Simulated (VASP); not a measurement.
OSZICAR of a VASP run on FePt (L1_0):

**OSZICAR**
```
       N       E                     dE             d eps       ncg     rms          rms(c)
DAV:   1     0.871883929693E+02    0.87188E+02   -0.74114E+03  7469   0.122E+03
DAV:   2    -0.110508188637E+02   -0.98239E+02   -0.90037E+02  7580   0.261E+02
DAV:   3    -0.157327610993E+02   -0.46819E+01   -0.43109E+01  9029   0.639E+01
DAV:   4    -0.158133044898E+02   -0.80543E-01   -0.79427E-01  8234   0.740E+00
DAV:   5    -0.158148966131E+02   -0.15921E-02   -0.15910E-02  9204   0.121E+00    0.147E+01
DAV:   6    -0.194762107303E+02   -0.36613E+01   -0.23863E+01  8110   0.102E+02    0.288E+01
DAV:   7    -0.141124454701E+02    0.53638E+01   -0.13806E+01  9937   0.107E+02    0.770E+00
DAV:   8    -0.142028925319E+02   -0.90447E-01   -0.64871E-01  8548   0.112E+01    0.744E+00
DAV:   9    -0.142798076994E+02   -0.76915E-01   -0.17744E-02 10677   0.193E+00    0.777E+00
DAV:  10    -0.139033798548E+02    0.37643E+00   -0.36481E-01  9594   0.124E+01    0.314E+00
DAV:  11    -0.139357474581E+02   -0.32368E-01   -0.17328E-01 10112   0.783E+00    0.434E+00
DAV:  12    -0.139381845637E+02   -0.24371E-02   -0.33661E-03  7550   0.627E-01    0.435E+00
DAV:  13    -0.138935250155E+02    0.44660E-01   -0.23873E-02  8945   0.245E+00    0.313E+00
DAV:  14    -0.138631861889E+02    0.30339E-01   -0.13696E-01  9856   0.627E+00    0.115E+00
DAV:  15    -0.138722326766E+02   -0.90465E-02   -0.17919E-02 10338   0.155E+00    0.826E-01
DAV:  16    -0.138808135358E+02   -0.85809E-02   -0.27425E-02 10108   0.200E+00    0.109E+00
DAV:  17    -0.138812769935E+02   -0.46346E-03   -0.72751E-03 10496   0.809E-01    0.746E-01
DAV:  18    -0.138813015358E+02   -0.24542E-04   -0.12342E-02 10281   0.101E+00    0.280E-01
DAV:  19    -0.138824626249E+02   -0.11611E-02   -0.88571E-03 10644   0.815E-01    0.197E-01
DAV:  20    -0.138830812027E+02   -0.61858E-03   -0.10921E-03 10625   0.316E-01    0.162E-01
DAV:  21    -0.138832117295E+02   -0.13053E-03   -0.12471E-02 10505   0.102E+00    0.152E-01
DAV:  22    -0.138833135869E+02   -0.10186E-03   -0.11024E-03 10624   0.375E-01    0.935E-02
DAV:  23    -0.138833921974E+02   -0.78610E-04   -0.21305E-04  9558   0.192E-01    0.418E-02
DAV:  24    -0.138834010094E+02   -0.88120E-05   -0.66875E-04 10630   0.237E-01    0.221E-02
DAV:  25    -0.138834232245E+02   -0.22215E-04   -0.68497E-05 11005   0.967E-02    0.160E-02
DAV:  26    -0.138834430663E+02   -0.19842E-04   -0.12952E-04 10238   0.112E-01    0.947E-03
DAV:  27    -0.138834465582E+02   -0.34920E-05   -0.12873E-05  6186   0.402E-02    0.550E-03
DAV:  28    -0.138834477811E+02   -0.12228E-05   -0.12746E-05  5325   0.354E-02    0.311E-03
DAV:  29    -0.138834484649E+02   -0.68386E-06   -0.58501E-06  5098   0.203E-02
   1 F= -.13883448E+02 E0= -.13883797E+02  d E =0.104412E-02  mag=    -0.0006
```

Q: Which electronic solver shows in the log?

A: It is blocked Davidson (ALGO = Normal, or the opening steps of other solvers). The INCAR had ALGO = Normal.

Q: How was spin treated?

A: Collinear spin (ISPIN = 2): the summary line carries one mag value, 0.00 μB in the cell.

Q: Can the final energy be trusted as converged?

A: Numerically yes, but not as the ground state's energy. The calculation finished and met its thresholds, yet from a small starting moment on Fe (0.6 μB) it fell to a non-magnetic solution, while L1_0 FePt is a ferromagnet. It stopped with EDIFF = 1E-6, NELM = 100 (PBE GGA, plane waves, VASP's PBE PAW potentials (set 64)).

The compound is FePt in the L1_0 structure. The cell was not relaxed at this level. The run is one of a series of settings (MAGMOM = 0.6 0.0 against the base run), some of them coarse on purpose.
